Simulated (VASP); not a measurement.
Given:

```xyz
80
Lattice="0.0000 9.5407 9.5407 9.5407 0.0000 9.5407 9.5407 9.5407 0.0000" Properties=species:S:1:pos:R:3 pbc="T T T"
Mg     1.5901     1.5901     1.5901
Mg     4.7704     4.7704     4.7704
Mg     4.7704     4.7704     1.5901
Mg     7.9290     7.9541     4.8051
Mg     7.9506     7.9506     1.5901
Mg    11.1098    11.1131     4.7621
Mg     4.7704     1.5901     4.7704
Mg     7.9506     4.7704     7.9506
Mg     7.9506     4.7704     4.7704
Mg    11.0958     7.9956     7.9982
Mg    11.1524     7.9606     4.7374
Mg    14.3111    11.1308     7.9506
Mg     7.9506     1.5901     7.9506
Mg    11.1308     4.7704    11.1308
Mg    11.1308     4.7704     7.9506
Mg    14.3111     7.9506    11.1308
Mg    14.3111     7.9506     7.9506
Mg    17.4913    11.1308    11.1308
Mg     1.5901     4.7704     4.7704
Mg     4.7704     7.9506     7.9506
Mg     4.7704     7.9506     4.7704
Mg     7.9136    11.1217     7.9166
Mg     7.9665    11.1133     4.7874
Mg    11.1308    14.3111     7.9506
Mg     4.7704     4.7704     7.9506
Mg     7.9506     7.9506    11.1308
Mg     7.9727     7.9226     7.9761
Mg    11.1308    11.1308    11.1308
Mg    11.1008    11.1116     7.9292
Mg    14.3111    14.3111    11.1308
Mg     7.9506     4.7704    11.1308
Mg    11.1308     7.9506    14.3111
Mg    11.1308     7.9506    11.1308
Mg    14.3111    11.1308    14.3111
Mg    14.3111    11.1308    11.1308
Mg    17.4913    14.3111    14.3111
Mg     1.5901     7.9506     7.9506
Mg     4.7704    11.1308    11.1308
Mg     4.7704    11.1308     7.9506
Mg     7.9506    14.3111    11.1308
Mg     7.9506    14.3111     7.9506
Mg    11.1308    17.4913    11.1308
Mg     4.7704     7.9506    11.1308
Mg     7.9506    11.1308    14.3111
Mg     7.9506    11.1308    11.1308
Mg    11.1308    14.3111    14.3111
Mg    11.1308    14.3111    11.1308
Mg    14.3111    17.4913    14.3111
Mg     7.9506     7.9506    14.3111
Mg    11.1308    11.1308    17.4913
Mg    11.1308    11.1308    14.3111
Mg    14.3111    14.3111    17.4913
Mg    14.3111    14.3111    14.3111
Mg    17.4913    17.4913    17.4913
Si     0.0000     0.0000     0.0000
Si     3.1802     3.1802     0.0000
Si     6.3605     6.3605     0.0000
Si     3.1802     0.0000     3.1802
Si     6.3605     3.1802     3.1802
Si     9.5407     6.3605     3.1802
Si     6.3605     0.0000     6.3605
Si     9.5407     3.1802     6.3605
Si    12.7210    15.9012    15.9012
Si     0.0000     3.1802     3.1802
Si     3.1802     6.3605     3.1802
Si     6.3605     9.5407     3.1802
Si     3.1802     3.1802     6.3605
Si     6.3605     6.3605     6.3605
Si     6.3605     3.1802     9.5407
Si     9.5407     6.3605     9.5407
Si    12.7210     9.5407     9.5407
Si     0.0000     6.3605     6.3605
Si     3.1802     9.5407     6.3605
Si    15.9012    12.7210    15.9012
Si     3.1802     6.3605     9.5407
Si     6.3605     9.5407     9.5407
Si     9.5407    12.7210     9.5407
Si     6.3605     6.3605    12.7210
Si     9.5407     9.5407    12.7210
Si    12.7210    12.7210    12.7210
```
Cell charge +1.

These are PBE GGA, VASP's PBE PAW potentials (set 64) (plane waves; VASP) values and carry that method's errors. Settings: PREC = Normal, LREAL = Auto, ISYM = 0, NELECT = 211.0, EDIFF = 1E-5, 400 eV cut-off, 1×1×1 Γ-centred mesh, Gaussian smearing of 0.050 eV, potentials Mg Si. The cell's moment is fixed (NUPDOWN = 1).

The cell is charged, with a uniform compensating background. The supercell is sampled at Γ alone, which is coarse: total energies, pressure and levels can be off, energies of defects by several tenths of an eV. The run has a spin-polarised start.

The ions are relaxed. Which structure does the run end with?

```xyz
80
Lattice="0.0000 9.5407 9.5407 9.5407 0.0000 9.5407 9.5407 9.5407 0.0000" Properties=species:S:1:pos:R:3 pbc="T T T"
Mg     1.5858     1.5860     1.5578
Mg     4.7700     4.7689     4.7418
Mg     4.7721     4.7705     1.5879
Mg     7.8889     7.8872     4.7120
Mg     7.9536     7.9555     1.5621
Mg    11.1961    11.1922     4.7025
Mg     4.8002     1.5849     4.7730
Mg     7.9554     4.7363     7.9494
Mg     7.9536     4.7396     4.7748
Mg    11.1909     7.8865     8.0149
Mg    11.1965     7.8858     4.7039
Mg    14.3366    11.1273     7.9476
Mg     7.9536     1.5846     7.9471
Mg    11.1605     4.7687    11.1326
Mg    11.1262     4.7419     7.9483
Mg    14.3111     7.9221    11.1309
Mg    14.3391     7.9576     7.9500
Mg    17.4943    11.1254    11.1009
Mg     1.5846     4.7991     4.7744
Mg     4.7373     7.9532     7.9464
Mg     4.7400     7.9531     4.7758
Mg     7.8808    11.1916     8.0142
Mg     7.8862    11.1951     4.7071
Mg    11.1261    14.3393     7.9468
Mg     4.7684     4.7682     7.9800
Mg     7.9555     7.9538    11.1662
Mg     7.8794     7.8781     8.0236
Mg    11.1253    11.1298    11.1584
Mg    11.1885    11.1921     8.0101
Mg    14.3097    14.3110    11.1294
Mg     7.9204     4.7689    11.1320
Mg    11.1261     7.9534    14.3173
Mg    11.1286     7.9551    11.1639
Mg    14.2805    11.1272    14.3140
Mg    14.3106    11.1601    11.1319
Mg    17.4950    14.3406    14.3150
Mg     1.5855     7.9539     7.9461
Mg     4.7706    11.1602    11.1306
Mg     4.7372    11.1282     7.9462
Mg     7.9210    14.3114    11.1302
Mg     7.9512    14.3401     7.9449
Mg    11.1259    17.4953    11.0991
Mg     4.7690     7.9204    11.1311
Mg     7.9534    11.1275    14.3149
Mg     7.9532    11.1263    11.1603
Mg    11.1250    14.2817    14.3155
Mg    11.1564    14.3113    11.1309
Mg    14.3428    17.4973    14.3153
Mg     7.9546     7.9542    14.3176
Mg    11.1252    11.1276    17.4873
Mg    11.1274    11.1279    14.3148
Mg    14.3107    14.3125    17.5198
Mg    14.3081    14.3134    14.2825
Mg    17.4943    17.4945    17.4887
Si     9.5398     9.5408    19.0763
Si    12.7187    12.7200    19.0793
Si    15.9028    15.9041    19.0797
Si    12.7150     9.5390     3.1831
Si     6.3622    12.7209    12.7212
Si     9.5411     6.3666     3.1860
Si     6.3661     9.5409    15.9034
Si     9.5416    12.7145    15.9022
Si    12.7147     6.3690     6.3599
Si     9.5409    12.7132     3.1852
Si     3.1812     6.3601     3.1828
Si     6.3666     9.5396     3.1880
Si    12.7124    12.7125     6.3585
Si     6.3648     6.3623     6.3614
Si    15.9019    12.7170     9.5397
Si     9.5404     6.3640     9.5397
Si    12.7111     9.5427     9.5351
Si     9.5408     6.3663    15.9027
Si    12.7134     9.5409    15.9019
Si     6.3639    12.7149     6.3596
Si    12.7168    15.9012     9.5390
Si     6.3621     9.5391     9.5361
Si     9.5375    12.7151     9.5307
Si    15.9001    15.9019    12.7243
Si     9.5408     9.5427    12.7309
Si    12.7182    12.7232    12.7216
```
Cell charge +1. The cell ends with 1.00 μB, on the first 30 sites 0.01 0.01 0.01 0.00 0.01 0.00 0.01 0.01 0.01 0.00 0.00 0.01 0.00 0.01 0.01 0.01 0.01 0.01 0.01 0.01 0.01 0.00 0.00 0.01 0.01 0.01 0.00 0.01 0.00 0.01 μB.

How much energy does the relaxation gain?

The energy (σ→0) changes by -4.5 meV/atom, in 8 ionic steps.

The cell is a supercell of antifluorite Mg2Si (Fm-3m) with one silicon vacancy, charge +1.
